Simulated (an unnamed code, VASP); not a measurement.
**In2O3 (Ia-3): VASP beside the unnamed code**

One calculation is typed for both programs; each brings its own data sets. How far apart do they land? Of the first pair: The structure shown is the start of the unnamed-code relaxation below; VASP solves that cell, so the two are compared at the walk's first step.

Main program and level: unnamed code; plane waves, with VASP 6.6.1 beside it; LDA.

**1. The starting structure**

Symmetry: Ia-3, No. 206, cubic system. Conventional cell: a = 10.161 Å, b = 10.161 Å, c = 10.161 Å, α = 90.00°, β = 90.00°, γ = 90.00°. Nearest to In lie 6 O at 2.18 Å. Nearest to In lie 6 O at 2.14 to 2.23 Å. Nearest to O lie 4 In at 2.14 to 2.23 Å. Farther neighbours and most contacts between anions are not listed.

**2. The unnamed code: relaxation, LDA**

The unnamed code runs on its default PAW (the set named soft_2) files.

The two programs are compared at the cell with which this relaxation starts, whose forces are those of its first step.

Contents of input.yaml:

```yaml
crystal:
  lattice:
    - [-5.0807191, 5.0807191, 5.0807191]
    - [5.0807191, -5.0807191, 5.0807191]
    - [5.0807191, 5.0807191, -5.0807191]
  atoms:
    - { symbol: In, position: [0.5, 0.5, 0.5] }
    - { symbol: In, position: [0.25, 0.7160077, 0.4660077] }
    - { symbol: In, position: [0.75, 0.7839923, 0.0339923] }
    - { symbol: In, position: [0.4660077, 0.25, 0.7160077] }
    - { symbol: In, position: [0.0339923, 0.75, 0.7839923] }
    - { symbol: In, position: [0.7160077, 0.4660077, 0.25] }
    - { symbol: In, position: [0.7839923, 0.0339923, 0.75] }
    - { symbol: In, position: [0.75, 0.2839923, 0.5339923] }
    - { symbol: In, position: [0.5339923, 0.75, 0.2839923] }
    - { symbol: In, position: [0.2839923, 0.5339923, 0.75] }
    - { symbol: In, position: [0.9660077, 0.25, 0.2160077] }
    - { symbol: In, position: [0.25, 0.2160077, 0.9660077] }
    - { symbol: In, position: [0.5, 0.0, 0.0] }
    - { symbol: In, position: [0.2160077, 0.9660077, 0.25] }
    - { symbol: In, position: [0.0, 0.5, 0.0] }
    - { symbol: In, position: [0.0, 0.0, 0.5] }
    - { symbol: O, position: [0.5366708, 0.7721591, 0.5445309] }
    - { symbol: O, position: [0.7276282, 0.9921399, 0.9554691] }
    - { symbol: O, position: [0.7723718, 0.7278409, 0.2645117] }
    - { symbol: O, position: [0.5445309, 0.5366708, 0.7721591] }
    - { symbol: O, position: [0.9554691, 0.7276282, 0.9921399] }
    - { symbol: O, position: [0.2645117, 0.7723718, 0.7278409] }
    - { symbol: O, position: [0.7721591, 0.5445309, 0.5366708] }
    - { symbol: O, position: [0.9921399, 0.9554691, 0.7276282] }
    - { symbol: O, position: [0.7278409, 0.2645117, 0.7723718] }
    - { symbol: O, position: [0.4633292, 0.2278409, 0.4554691] }
    - { symbol: O, position: [0.4554691, 0.4633292, 0.2278409] }
    - { symbol: O, position: [0.2278409, 0.4554691, 0.4633292] }
    - { symbol: O, position: [0.9633292, 0.5078601, 0.2354883] }
    - { symbol: O, position: [0.4921399, 0.7645117, 0.0366708] }
    - { symbol: O, position: [0.5078601, 0.2354883, 0.9633292] }
    - { symbol: O, position: [0.7645117, 0.0366708, 0.4921399] }
    - { symbol: O, position: [0.2723718, 0.0078601, 0.0445309] }
    - { symbol: O, position: [0.7354883, 0.2276282, 0.2721591] }
    - { symbol: O, position: [0.2354883, 0.9633292, 0.5078601] }
    - { symbol: O, position: [0.0366708, 0.4921399, 0.7645117] }
    - { symbol: O, position: [0.0445309, 0.2723718, 0.0078601] }
    - { symbol: O, position: [0.2721591, 0.7354883, 0.2276282] }
    - { symbol: O, position: [0.2276282, 0.2721591, 0.7354883] }
    - { symbol: O, position: [0.0078601, 0.0445309, 0.2723718] }
basis:
  ecutwfc: 420
  xc_grid: 2
hamiltonian:
  xc: lda
kpoints:
  mp_grid: { grid: [4, 4, 4] }
scf:
  occupations: { method: fixed }
  max_iter: 100
relax:
  f_tol: 0.005
  max_steps: 60
  cell: {}
output:
  forces: true
  stress: true
checkpoint:
  write: "../cell.run"
  compress: false
  write_wavefunctions: false
  write_every: 100000
```

The run is started by

```sh
$ dft run input.yaml --threads 2 --pin off --max-ram 3768MiB --backend cpu --events-out ev --progress --plain --runs-dir out
```

Numbers of over 12 decimals in the logs are rounded to 6 here.

What it wrote:

```text
Engine: dft, aarch64-unknown-linux-gnu
Pseudopotentials: kind: paw
Pseudopotential: In, paw, valence charge 13, recommended cutoff 420 eV (normal), In.paw
Pseudopotential: O, paw, valence charge 6, recommended cutoff 420 eV (normal), O.paw
Functional definition: SPW92
  exchange = slater_x
  correlation = pw_c
Crystal: 40 atoms, lattice volume = 524.609 Å³
Basis set: ecut = 420 eV, 10185 PW (Γ), exchange–correlation on 120×120×120 points (8 copies of the dense FFT grid, shifted against one another)
Bands: 216, of which v1, the nominal top of the filled ones, is band 176 counted from 1 (175 counted from 0)
Symmetry: 24 space group operations
Space group: Ia-3 (ITA 206), of the structure as read, at distance tolerance 8.1e-5 Å
k-points: 8 of 64
Non-local potential: In, projectors of the file, l = 0: 2, l = 1: 2, l = 2: 2, l = 3: 2
Non-local potential: O, projectors of the file, l = 0: 2, l = 1: 2, l = 2: 1
PAW form: soft (Blöchl's): semilocal exchange-correlation on the pseudo side does not see the compensation charge
PAW frozen core: In, regenerated for the run's functional, and the local potential with it (the file was generated under x = pbe(κ = 0.804, μ = 0.219515), c = pbe(β = 0.066725))
PAW frozen core: O, regenerated for the run's functional, and the local potential with it (the file was generated under x = pbe(κ = 0.804, μ = 0.219515), c = pbe(β = 0.066725))
PAW one-centre angular grid: In, 590 points (default); XC on 64 Gauss nodes
PAW one-centre angular grid: O, 110 points (default); XC on 64 Gauss nodes
Initial density: superposition of atomic densities (neutral atoms: chi_scale 0, normalization atom), corrected by the library's trained network
Initial wavefunctions: pseudopotential atomic-orbital guess
Functional: x = slater, c = lda
SCF iter   1: F=—  HF=-100646.693828 eV  |F-HF|=—  |Δ(HF+E_count)|=         —  Δρ=2.01e-2  dr2=1.82e0  ethr=1.77e-3  ⟨swp⟩=5.0  Hψ=4977  notcnv=0  defer=292
preconditioner: auto → Resta (q_TF=auto, 2.553 Å⁻¹)  ε∞=4.7  [insulator: Δε(μ)=0.808 eV  Ē_g=15.771 eV  n_scr=140 (ndim 8)  ℏωp=30.4 eV  f_vac=0.053  ε∞_Penn≈4.7]
SCF iter   2: F=—  HF=-100646.191493 eV  |F-HF|=—  |Δ(HF+E_count)|=   5.02e-1  Δρ=5.42e-3  dr2=6.75e-2  ethr=5.18e-4  ⟨swp⟩=2.0  Hψ=2419  notcnv=0  defer=292
SCF iter   3: F=—  HF=-100646.167696 eV  |F-HF|=—  |Δ(HF+E_count)|=   2.38e-2  Δρ=2.13e-3  dr2=1.65e-2  ethr=1.92e-5  ⟨swp⟩=2.0  Hψ=2675  notcnv=0  defer=299
SCF iter   4: F=—  HF=-100646.162400 eV  |F-HF|=—  |Δ(HF+E_count)|=   5.30e-3  Δρ=4.86e-4  dr2=9.11e-4  ethr=4.68e-6  ⟨swp⟩=2.9  Hψ=2782  notcnv=0  defer=299
SCF iter   5: F=—  HF=-100646.162339 eV  |F-HF|=—  |Δ(HF+E_count)|=   6.17e-5  Δρ=8.45e-5  dr2=4.08e-5  ethr=2.59e-7  ⟨swp⟩=2.0  Hψ=1539  notcnv=0  defer=281
SCF iter   6: F=—  HF=-100646.161366 eV  |F-HF|=—  |Δ(HF+E_count)|=   9.73e-4  Δρ=1.33e-5  dr2=1.07e-6  ethr=1.16e-8  ⟨swp⟩=2.5  Hψ=2260  notcnv=0  defer=281
SCF iter   7: F=-100646.161366 eV  HF=-100646.161366 eV  |F-HF|=3.61e-9  |Δ(HF+E_count)|=   1.88e-7  Δρ=2.58e-6  dr2=3.28e-8  ethr=2.84e-11  ⟨swp⟩=4.0  Hψ=5855  notcnv=0
SCF 1 converged in 7 iterations: F = -100646.161366 eV  dr2 = 3.28e-8
  greatest PAW one-centre occupation: 0.991 electrons in one spin orbital (limit 2), on the In atom at site 14 (counted from 0), in its partial waves of l = 2
relax step   1: F+E_penalty+E_count = -100646.16136600 eV  Δ(F+E_penalty+E_count) = +0.000e0 eV  max|allowed force component| = 6.068e-2 eV/Å  Δτ_max = 0.0000 Å  P = -4.944 GPa  Ω = 524.609 Å³  (7 SCF iters, dr2 threshold 1.00e-7 eV, accepted)
[...]
relax step   6: F+E_penalty+E_count = -100646.40887620 eV  Δ(F+E_penalty+E_count) = -3.426e-3 eV  max|allowed force component| = 1.132e-3 eV/Å  Δτ_max = 0.0004 Å  P = +0.001 GPa  Ω = 509.378 Å³  energy of the carried Pulay correction = +3.086e-3 eV  (5 SCF iters, dr2 threshold 9.75e-8 eV, accepted)
[...]
relax step   7: F+E_penalty+E_count = -100646.40513875 eV  Δ(F+E_penalty+E_count) = +3.737e-3 eV  max|allowed force component| = 1.143e-3 eV/Å  Δτ_max = 0.0000 Å  P = -0.004 GPa  Ω = 509.378 Å³  stress off target by 3.83e-3 GPa  SCF on the basis re-selected at this cell (its energy is not comparable with the rows above)  (4 SCF iters)
basis re-selected at this cell: Δ(F+E_penalty+E_count) = +3.737e-3 eV, ΔP = -0.004 GPa vs the last step (what re-selecting the basis moved, of the pressure what is left beyond the Pulay correction that the steps carried, after the strain that the cell walked since its last selection, with what the two solves' SCF thresholds leave and, on support functions, any second-order correction that the steps lacked; it is no m [...]
SCF converged after 4 iterations
Free energy (F): -100646.405139 eV
Harris-Foulkes:  -100646.405139 eV  (|F-HF|=2.91e-11)
Internal energy: -100646.405139 eV  (E = F + TS)
E sigma→0 (E₀):  -100646.405139 eV
Fermi energy:    8.669822 eV
--- Per-component energies (eV) ---
  E_band       = 14.293218
  E_kinetic    = 8134.778974
  E_local      = -24172.145683  (includes V_loc(G=0)·N_el)
  E_nonlocal   = 7190.309321
  E_hartree    = 9288.834522
  E_xc         = -5134.137077
  E_vxc        = -3832.825667  (∫ρ·V_xc dr)
  E_paw        = -67875.854036  (= ΣΔE_a)
  E_vpaw       = -5883.551341  (= ΣTr[D̂ρ^β])
  E_aug_tail   = 0.059361  (compensation charges beyond the density's cutoff)
  E_ewald      = -28085.129218
  E_core_change = 6.878698  (= ΣΔE_core)
  E_smearing   = -0.000000  (= −TS)
  E_closure    = -0.000000  (closes the sum)
  Σ components = -100646.405139   (vs F -100646.405139, Δ=0.00e0)
--- Forces (eV/Å), atoms counted from 1 ---
  atom   1  In     0.00000000    -0.00000000    -0.00000000
  atom   2  In     0.00016363     0.00000000     0.00000000
  atom   3  In    -0.00016363    -0.00000000    -0.00000000
  atom   4  In     0.00000000     0.00016363     0.00000000
  atom   5  In    -0.00000000    -0.00016363     0.00000000
  atom   6  In    -0.00000000     0.00000000     0.00016363
  atom   7  In     0.00000000    -0.00000000    -0.00016363
  atom   8  In    -0.00016363    -0.00000000    -0.00000000
  atom   9  In    -0.00000000    -0.00016363    -0.00000000
  atom  10  In     0.00000000    -0.00000000    -0.00016363
  atom  11  In     0.00000000     0.00016363    -0.00000000
  atom  12  In     0.00016363     0.00000000    -0.00000000
  atom  13  In     0.00000000    -0.00000000    -0.00000000
  atom  14  In     0.00000000    -0.00000000     0.00016363
  atom  15  In     0.00000000    -0.00000000     0.00000000
  atom  16  In     0.00000000    -0.00000000    -0.00000000
  atom  17  O     -0.00062877     0.00114261    -0.00071927
  atom  18  O      0.00062877    -0.00114261    -0.00071927
  atom  19  O      0.00062877     0.00114261     0.00071927
  atom  20  O     -0.00071927    -0.00062877     0.00114261
  atom  21  O     -0.00071927     0.00062877    -0.00114261
  atom  22  O      0.00071927     0.00062877     0.00114261
  atom  23  O      0.00114261    -0.00071927    -0.00062877
  atom  24  O     -0.00114261    -0.00071927     0.00062877
[...]
atom  33  O     -0.00062877     0.00114261     0.00071927
  atom  34  O     -0.00071927    -0.00062877    -0.00114261
  atom  35  O      0.00071927    -0.00062877    -0.00114261
  atom  36  O      0.00062877     0.00114261    -0.00071927
  atom  37  O      0.00071927    -0.00062877     0.00114261
  atom  38  O     -0.00114261    -0.00071927    -0.00062877
  atom  39  O     -0.00062877    -0.00114261    -0.00071927
  atom  40  O      0.00114261     0.00071927    -0.00062877
  max |Σ_I F_I| component: 3.04e-18 eV/Å
--- Stress (GPa, compression-positive) ---
       -0.003826      -0.000000      -0.000000
       -0.000000      -0.003826      -0.000000
        0.000000      -0.000000      -0.003826
  P = ⅓ Tr σ = -0.0038 GPa (-0.038 kbar)
--- Relaxed structure (5 steps of the walk, 5 accepted, 2 SCFs on fresh bases) ---
  F+E_penalty+E_count = -100646.40513875 eV   max|allowed force component| = 1.143e-3 eV/Å   (the final SCF, on the basis selected at the relaxed cell)
  cell:  # Å, volume = 509.3779 Å³
    - [-5.031066, 5.031066, 5.031066]
    - [5.031066, -5.031066, 5.031066]
    - [5.031066, 5.031066, -5.031066]
  atoms:
    - { symbol: In, position: [0.500000, 0.500000, 0.500000] }
    - { symbol: In, position: [0.250000, 0.716395, 0.466395] }
    - { symbol: In, position: [0.75, 0.783605, 0.033605] }
    - { symbol: In, position: [0.466395, 0.250000, 0.716395] }
    - { symbol: In, position: [0.033605, 0.75, 0.783605] }
    - { symbol: In, position: [0.716395, 0.466395, 0.250000] }
    - { symbol: In, position: [0.783605, 0.033605, 0.75] }
    - { symbol: In, position: [0.75, 0.283605, 0.533605] }
    - { symbol: In, position: [0.533605, 0.750000, 0.283605] }
    - { symbol: In, position: [0.283605, 0.533605, 0.750000] }
    - { symbol: In, position: [0.966395, 0.250000, 0.216395] }
    - { symbol: In, position: [0.250000, 0.216395, 0.966395] }
    - { symbol: In, position: [0.500000, 0.0, 0.0] }
    - { symbol: In, position: [0.216395, 0.966395, 0.250000] }
    - { symbol: In, position: [0.0, 0.500000, 0.0] }
    - { symbol: In, position: [0.0, 0.0, 0.500000] }
    - { symbol: O, position: [0.536170, 0.772044, 0.544496] }
    - { symbol: O, position: [0.727548, 0.991674, 0.955504] }
    - { symbol: O, position: [0.772452, 0.727956, 0.264126] }
    - { symbol: O, position: [0.544496, 0.536170, 0.772044] }
    - { symbol: O, position: [0.955504, 0.727548, 0.991674] }
    - { symbol: O, position: [0.264126, 0.772452, 0.727956] }
    - { symbol: O, position: [0.772044, 0.544496, 0.536170] }
    - { symbol: O, position: [0.991674, 0.955504, 0.727548] }
    - { symbol: O, position: [0.727956, 0.264126, 0.772452] }
    - { symbol: O, position: [0.463830, 0.227956, 0.455504] }
    - { symbol: O, position: [0.455504, 0.463830, 0.227956] }
    - { symbol: O, position: [0.227956, 0.455504, 0.463830] }
    - { symbol: O, position: [0.963830, 0.508326, 0.235874] }
    - { symbol: O, position: [0.491674, 0.764126, 0.036170] }
    - { symbol: O, position: [0.508326, 0.235874, 0.963830] }
    - { symbol: O, position: [0.764126, 0.036170, 0.491674] }
    - { symbol: O, position: [0.272452, 0.00832626, 0.044496] }
    - { symbol: O, position: [0.735874, 0.227548, 0.272044] }
    - { symbol: O, position: [0.235874, 0.963830, 0.508326] }
    - { symbol: O, position: [0.036170, 0.491674, 0.764126] }
    - { symbol: O, position: [0.044496, 0.272452, 0.00832626] }
    - { symbol: O, position: [0.272044, 0.735874, 0.227548] }
    - { symbol: O, position: [0.227548, 0.272044, 0.735874] }
    - { symbol: O, position: [0.00832626, 0.044496, 0.272452] }
```

The job ended after 5.1 min (2 threads of Arm Neoverse V2, shared host).

The column dr2 measures how far the density is from self-consistency, as an energy; F and HF (Harris–Foulkes) agree once it is small.

**3. VASP: single point, LDA, start cell, pair 1**

The same cell, functional (in two slightly different forms) and mesh now go to VASP, with its own data sets.

Lines of VASP's logs that name or quote its potential files are left out.

Contents of INCAR:

```
SYSTEM = In2O3
PREC = Accurate
ENCUT = 520
EDIFF = 1E-06
NELM = 120
ISMEAR = 0
SIGMA = 0.01
LREAL = Auto
ALGO = Normal
GGA = PW92
NBANDS = 204
LORBIT = 11
LWAVE = .FALSE.
LCHARG = .FALSE.
ISIF = 2
LASPH = .TRUE.
GGA_COMPAT = .FALSE.
EFERMI = MIDGAP
KPAR = 4
```

Contents of POSCAR:

```
In2O3
1.0
   -5.0807190000      5.0807190000      5.0807190000
    5.0807190000     -5.0807190000      5.0807190000
    5.0807190000      5.0807190000     -5.0807190000
In O
16 24
Direct
    0.5000000000      0.5000000000      0.5000000000
    0.2500000000      0.7160076655      0.4660076655
    0.7500000000      0.7839923345      0.0339923345
    0.4660076655      0.2500000000      0.7160076655
    0.0339923345      0.7500000000      0.7839923345
    0.7160076655      0.4660076655      0.2500000000
    0.7839923345      0.0339923345      0.7500000000
    0.7500000000      0.2839923345      0.5339923345
    0.5339923345      0.7500000000      0.2839923345
    0.2839923345      0.5339923345      0.7500000000
    0.9660076655      0.2500000000      0.2160076655
    0.2500000000      0.2160076655      0.9660076655
    0.5000000000      0.0000000000      0.0000000000
    0.2160076655      0.9660076655      0.2500000000
    0.0000000000      0.5000000000      0.0000000000
    0.0000000000      0.0000000000      0.5000000000
    0.5366708186      0.7721590438      0.5445309020
    0.7276281418      0.9921399166      0.9554690980
    0.7723718582      0.7278409562      0.2645117748
    0.5445309020      0.5366708186      0.7721590438
    0.9554690980      0.7276281418      0.9921399166
    0.2645117748      0.7723718582      0.7278409562
    0.7721590438      0.5445309020      0.5366708186
    0.9921399166      0.9554690980      0.7276281418
    0.7278409562      0.2645117748      0.7723718582
    0.4633291814      0.2278409562      0.4554690980
    0.4554690980      0.4633291814      0.2278409562
    0.2278409562      0.4554690980      0.4633291814
    0.9633291814      0.5078600834      0.2354882252
    0.4921399166      0.7645117748      0.0366708186
    0.5078600834      0.2354882252      0.9633291814
    0.7645117748      0.0366708186      0.4921399166
    0.2723718582      0.0078600834      0.0445309020
    0.7354882252      0.2276281418      0.2721590438
    0.2354882252      0.9633291814      0.5078600834
    0.0366708186      0.4921399166      0.7645117748
    0.0445309020      0.2723718582      0.0078600834
    0.2721590438      0.7354882252      0.2276281418
    0.2276281418      0.2721590438      0.7354882252
    0.0078600834      0.0445309020      0.2723718582
```

Contents of KPOINTS:

```
Automatic mesh
0
Gamma
4 4 4
0 0 0
```

The projector-augmented-wave data sets are In_d and O (LDA family, release 64).

The run is started by

```sh
$ mpirun -np 4 vasp_std
```

What it wrote:

```text
[banner, memory and clock lines left out]
running    4 mpi-ranks, on    1 nodes
[...]
|                                                                             |
|               ----> ADVICE to this user running VASP <----                  |
|                                                                             |
|     You enforced a specific xc type in the INCAR file but a different       |
|     [... a line on the potential file left out ...]
|     I HOPE YOU KNOW WHAT YOU ARE DOING!                                     |
|                                                                             |

 LDA part: xc-table for (Slater(with rela. corr.)+PW92), standard interpolation
 POSCAR, INCAR and KPOINTS ok, starting setup
[...]
entering main loop
       N       E                     dE             d eps       ncg     rms          rms(c)
DAV:   1     0.646000150153E+04    0.64600E+04   -0.14640E+05  3280   0.248E+03
DAV:   2     0.154533883502E+04   -0.49147E+04   -0.47556E+04  3264   0.762E+02
DAV:   3    -0.303532486689E+02   -0.15757E+04   -0.14816E+04  3356   0.350E+02
DAV:   4    -0.285707866772E+03   -0.25535E+03   -0.24977E+03  4448   0.141E+02
[...]
DAV:  12    -0.255582540004E+03    0.27460E-03   -0.22479E-03  4608   0.241E-01    0.348E-02
DAV:  13    -0.255582550496E+03   -0.10493E-04   -0.14029E-04  5000   0.509E-02    0.271E-02
DAV:  14    -0.255582551120E+03   -0.62311E-06   -0.61987E-06  3424   0.162E-02
   1 F= -.25558255E+03 E0= -.25558255E+03  d E =0.000000E+00
```

From OUTCAR (step 3):

```text
  Total      -14.7331712    -14.7331712    -14.7331712     -0.0000000     -0.0000000      0.0000000
  in kB      -44.9957295    -44.9957295    -44.9957295     -0.0000000     -0.0000000      0.0000000
  external PRESSURE =     -44.9957295 kB  Pullay stress =       0.0000000 kB

 POSITION                                       TOTAL-FORCE (eV/Angst)
 -----------------------------------------------------------------------------------
      2.54036      2.54036      2.54036        -0.000000     -0.000000     -0.000000
      4.73531      0.00000      2.54036         0.016127     -0.000000     -0.000000
      0.34541      0.00000      7.62108        -0.016127      0.000000     -0.000000
      2.54036      4.73531      0.00000         0.000000      0.016127     -0.000000
      7.62108      0.34541      0.00000        -0.000000     -0.016127     -0.000000
      0.00000      2.54036      4.73531        -0.000000      0.000000      0.016127
      0.00000      7.62108      0.34541         0.000000     -0.000000     -0.016127
      0.34541      5.08072      2.54036        -0.016127      0.000000     -0.000000
      2.54036      0.34541      5.08072        -0.000000     -0.016127     -0.000000
      5.08072      2.54036      0.34541         0.000000     -0.000000     -0.016127
     -2.54036      4.73531      5.08072         0.000000      0.016127     -0.000000
      4.73531      5.08072     -2.54036         0.016127     -0.000000     -0.000000
     -2.54036      2.54036      2.54036         0.000000     -0.000000     -0.000000
      5.08072     -2.54036      4.73531        -0.000000      0.000000      0.016127
[...]
-----------------------------------------------------------------------------------
    total drift:                                0.000000      0.000000     -0.000000

  FREE ENERGIE OF THE ION-ELECTRON SYSTEM (eV)
  ---------------------------------------------------
  free  energy   TOTEN  =      -255.5825511196 eV

  energy  without entropy=     -255.5825511196  energy(sigma->0) =     -255.58255112

[... 2 further parts left out ...]
[key lines of the parts left out:]
E-fermi :   5.5613
```

The run ends at a pressure of -4.50 GPa, with forces up to 0.067 eV/Å.

[end of part 1 of 2]

[Lines on the potential files, build, host, timing and source positions are cut from VASP's logs without a mark.]

[Logs are printed without paths, hosts, clocks, repeated set-up lines and the standing remarks that a program may print on its own settings, such as how far it seeks lower states.]

[Hosts, paths, dates, database ids (printed as entryN), source tags and the programs' standing remarks are cut or masked in the printed files.]

[VASP runs that did not converge can be left out without a line of their own.]
